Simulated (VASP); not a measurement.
Method: PBEsol GGA, VASP's PBE PAW potentials (set 64) (plane waves; VASP).

A VASP calculation is set up with these files.

File KPOINTS:
```
Automatic mesh
0
Gamma
6 6 8
0 0 0
```

INCAR:
```
! general
SYSTEM =TiO2
PREC   =Accurate
ENCUT  =620
LREAL  =.FALSE.
LASPH  =.TRUE.

! electronic loop
EDIFF  =1E-6
NELM   =100
ALGO   =Normal
LMAXMIX=4

! smearing
ISMEAR =0
SIGMA  =0.05

! functional
GGA    =PS

! ions
IBRION =2
NSW    =40
ISIF   =4
EDIFFG =-0.005

! output
LWAVE  =.FALSE.
LCHARG =.FALSE.
```

**POSCAR**
```
TiO2
1.0
  4.6848210329   0.0000000000   0.0000000000
  0.0000000000   4.6848210329   0.0000000000
  0.0000000000   0.0000000000   3.0014519208
Ti O
2 4
Cartesian
  0.0000000000   0.0000000000   0.0000000000
  2.3424105165   2.3424105165   1.5007259604
  1.4254691127   1.4254691127   0.0000000000
  3.7678796291   0.9169414038   1.5007259604
  0.9169414038   3.7678796291   1.5007259604
  3.2593519202   3.2593519202   0.0000000000
```

POTCAR, in this order: Ti_sv O (PBE.64 set). Program: vasp_std.

Output

File OSZICAR:
```
       N       E                     dE             d eps       ncg     rms          rms(c)
DAV:   1     0.718306846762E+03    0.71831E+03   -0.27501E+04  2800   0.226E+03
DAV:   2     0.593275477441E+02   -0.65898E+03   -0.63989E+03  2956   0.621E+02
DAV:   3    -0.670195820588E+02   -0.12635E+03   -0.12197E+03  4424   0.226E+02
DAV:   4    -0.727605400389E+02   -0.57410E+01   -0.57342E+01  3820   0.523E+01
DAV:   5    -0.729932288578E+02   -0.23269E+00   -0.23262E+00  4048   0.859E+00    0.304E+01
DAV:   6    -0.568368523468E+02    0.16156E+02   -0.11765E+02  3448   0.100E+02    0.126E+01
DAV:   7    -0.562340010591E+02    0.60285E+00   -0.19815E+01  3536   0.342E+01    0.751E+00
DAV:   8    -0.562691236547E+02   -0.35123E-01   -0.64911E+00  3548   0.224E+01    0.532E+00
DAV:   9    -0.559548137782E+02    0.31431E+00   -0.31150E+00  3620   0.148E+01    0.140E+00
DAV:  10    -0.559556747344E+02   -0.86096E-03   -0.17188E-01  3544   0.314E+00    0.209E-01
DAV:  11    -0.559561436488E+02   -0.46891E-03   -0.97443E-03  3980   0.662E-01    0.123E-01
DAV:  12    -0.559561403617E+02    0.32871E-05   -0.60864E-04  3560   0.171E-01    0.769E-02
DAV:  13    -0.559560427623E+02    0.97599E-04   -0.57649E-04  3696   0.149E-01    0.100E-02
DAV:  14    -0.559560445591E+02   -0.17968E-05   -0.44633E-05  3736   0.560E-02    0.110E-02
DAV:  15    -0.559560431172E+02    0.14419E-05   -0.11976E-05  3400   0.289E-02    0.175E-03
DAV:  16    -0.559560431519E+02   -0.34634E-07   -0.59283E-07  1964   0.699E-03
   1 F= -.55956043E+02 E0= -.55956043E+02  d E =-.559560E+02
       N       E                     dE             d eps       ncg     rms          rms(c)
DAV:   1    -0.559918772592E+02   -0.35834E-01   -0.63872E+00  2808   0.207E+01    0.122E+00
DAV:   2    -0.559849507323E+02    0.69265E-02   -0.20218E-01  3096   0.368E+00    0.785E-01
DAV:   3    -0.559754658713E+02    0.94849E-02   -0.29344E-02  3604   0.144E+00    0.354E-01
DAV:   4    -0.559731549595E+02    0.23109E-02   -0.10681E-02  3520   0.908E-01    0.720E-02
DAV:   5    -0.559731603039E+02   -0.53444E-05   -0.10504E-03  3120   0.293E-01    0.393E-02
DAV:   6    -0.559731500953E+02    0.10209E-04   -0.10572E-04  4200   0.800E-02    0.167E-02
DAV:   7    -0.559731491608E+02    0.93457E-06   -0.30904E-05  3320   0.433E-02    0.592E-03
DAV:   8    -0.559731491054E+02    0.55326E-07   -0.41769E-06  2752   0.165E-02
   2 F= -.55973149E+02 E0= -.55973149E+02  d E =-.171060E-01
       N       E                     dE             d eps       ncg     rms          rms(c)
DAV:   1    -0.559773330015E+02   -0.41838E-02   -0.91338E-01  2808   0.781E+00    0.464E-01
DAV:   2    -0.559762678559E+02    0.10651E-02   -0.28367E-02  3064   0.139E+00    0.298E-01
DAV:   3    -0.559748878383E+02    0.13800E-02   -0.39127E-03  3596   0.535E-01    0.125E-01
DAV:   4    -0.559746154812E+02    0.27236E-03   -0.14351E-03  3572   0.330E-01    0.300E-02
DAV:   5    -0.559746123614E+02    0.31198E-05   -0.14815E-04  3200   0.112E-01    0.148E-02
DAV:   6    -0.559746110605E+02    0.13009E-05   -0.14266E-05  3564   0.291E-02    0.575E-03
DAV:   7    -0.559746110254E+02    0.35058E-07   -0.39230E-06  2588   0.166E-02
   3 F= -.55974611E+02 E0= -.55974611E+02  d E =-.185679E-01
```

OUTCAR:
```
------------------------ aborting loop because EDIFF is reached ----------------------------------------
  FORCE on cell =-STRESS in cart. coord.  units (eV):
  Direction    XX          YY          ZZ          XY          YZ          ZX
  --------------------------------------------------------------------------------------
  Total       -4.6500477     -4.6500477     -4.6854580      0.0000000      0.0000000      0.0000000
  in kB     -113.0968712   -113.0968712   -113.9581078      0.0000000      0.0000000      0.0000000
  external PRESSURE =    -113.3839501 kB  Pullay stress =       0.0000000 kB
  volume of cell :       65.87
      direct lattice vectors                 reciprocal lattice vectors
     4.709479598  0.000000000  0.000000000     0.212337686 -0.000000000  0.000000000
     0.000000000  4.709479598  0.000000000    -0.000000000  0.212337686  0.000000000
     0.000000000  0.000000000  2.970103346     0.000000000  0.000000000  0.336688621
 POSITION                                       TOTAL-FORCE (eV/Angst)
 -----------------------------------------------------------------------------------
      0.00000      0.00000      0.00000        -0.000000      0.000000      0.000000
      2.35474      2.35474      1.48505        -0.000000      0.000000      0.000000
      1.44634      1.44634      0.00000        -0.001458     -0.001458      0.000000
      3.80108      0.90840      1.48505        -0.001458      0.001458      0.000000
      0.90840      3.80108      1.48505         0.001458     -0.001458      0.000000
      3.26314      3.26314      0.00000         0.001458      0.001458      0.000000
 -----------------------------------------------------------------------------------
    total drift:                                0.000000      0.000000      0.000000
  FREE ENERGIE OF THE ION-ELECTRON SYSTEM (eV)
  ---------------------------------------------------
  free  energy   TOTEN  =       -55.9746110254 eV

  energy  without entropy=      -55.9746110254  energy(sigma->0) =      -55.97461103

 reached required accuracy - stopping structural energy minimisation
```
(Selected blocks of OUTCAR.)

**CONTCAR**
```
TiO2
   1.00000000000000
     4.7094795979118880    0.0000000000000000    0.0000000000000000
     0.0000000000000000    4.7094795979118880    0.0000000000000000
     0.0000000000000000    0.0000000000000000    2.9701033457367547
  Ti              O
     2     4
Direct
     0.0000000000000000    0.0000000000000000    0.0000000000000000
     0.5000000000000000    0.5000000000000000    0.5000000000000000
     0.3071129486695847    0.3071129486695847    0.0000000000000000
     0.8071129486695847    0.1928870513304153    0.5000000000000000
     0.1928870513304153    0.8071129486695847    0.5000000000000000
     0.6928870513304153    0.6928870513304153    0.0000000000000000
```

**OUTCAR**
```
 val. band max:        4.0625359022   @ k =   0.0000   0.0000   0.0000

 cond. band min:       5.9037892519   @ k =   0.0000   0.0000   0.0000


 Fermi energy:         4.3387665307

 k-point     1 :       0.0000    0.0000    0.0000
  band No.  band energies     occupation
      1     -52.6262      2.00000
      2     -52.6135      2.00000
      3     -29.0042      2.00000
      4     -29.0042      2.00000
      5     -28.8672      2.00000
      6     -28.8672      2.00000
      7     -28.8219      2.00000
      8     -28.7968      2.00000
      9     -13.7462      2.00000
     10     -12.6557      2.00000
     11     -12.0022      2.00000
     12     -12.0022      2.00000
     13      -1.4543      2.00000
     14      -0.9727      2.00000
     15      -0.4749      2.00000
     16       0.4877      2.00000
     17       0.4877      2.00000
     18       1.6126      2.00000
     19       1.6126      2.00000
     20       2.3318      2.00000
     21       3.4848      2.00000
     22       3.6971      2.00000
     23       3.6971      2.00000
     24       4.0625      2.00000
     25       5.9038      0.00000
     26       6.1947      0.00000
     27       6.5158      0.00000
     28       6.5370      0.00000

 k-point     2 :       0.1667    0.0000    0.0000
  band No.  band energies     occupation
      1     -52.6253      2.00000
      2     -52.6143      2.00000
      3     -28.9976      2.00000
      4     -28.9971      2.00000
      5     -28.8750      2.00000
      6     -28.8745      2.00000
      7     -28.8202      2.00000
      8     -28.7985      2.00000
      9     -13.6607      2.00000
     10     -12.6774      2.00000
     11     -12.0713      2.00000
     12     -12.0289      2.00000
     13      -1.2965      2.00000
     14      -0.8877      2.00000
     15      -0.3119      2.00000
     16       0.4959      2.00000
     17       0.5014      2.00000
     18       1.4790      2.00000
     19       1.5871      2.00000
     20       2.3520      2.00000
...
```

The compound is TiO2 in the rutile structure. This cell is one point of a volume scan, at 1.06 of the reference volume. Symmetry was kept, so distortions that lower it aren't found.
